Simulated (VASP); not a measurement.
Here is the system:

```
Be2C
1.0
    0.00000     2.16408     2.16408
    2.16408     0.00000     2.16408
    2.16408     2.16408     0.00000
Be C
2 1
Cartesian
  1.08204   1.08204   1.08204
  3.24612   3.24612   3.24612
  0.00000   0.00000   0.00000
```

Level of theory: r2SCAN meta-GGA, VASP's PBE PAW potentials (set 64) (plane waves; VASP 6.6.1). Run with 520 eV cut-off, 10×10×10 Γ-centred mesh, tetrahedra with Blöchl corrections, potentials Be C.

Problem. Give the energies of bands 2 to 7 at the high-symmetry points, in eV from the valence-band maximum.

Solution. 
| band | Γ | X | U | L | W |
|---|---|---|---|---|---|
| 2 | 0.00 | -7.13 | -7.09 | -9.08 | -6.42 |
| 3 | 0.00 | -4.91 | -6.61 | -1.90 | -6.19 |
| 4 | 0.00 | -4.91 | -4.14 | -1.90 | -6.19 |
| 5 | 4.62 | 1.52 | 3.72 | 5.53 | 6.28 |
| 6 | 4.62 | 6.17 | 8.93 | 5.53 | 8.83 |
| 7 | 4.62 | 14.40 | 12.51 | 7.56 | 10.26 |

The gap is indirect, 1.52 eV, from the valence maximum at Γ to the conduction minimum at X.

The compound is Be2C in the antifluorite structure. It was relaxed first.
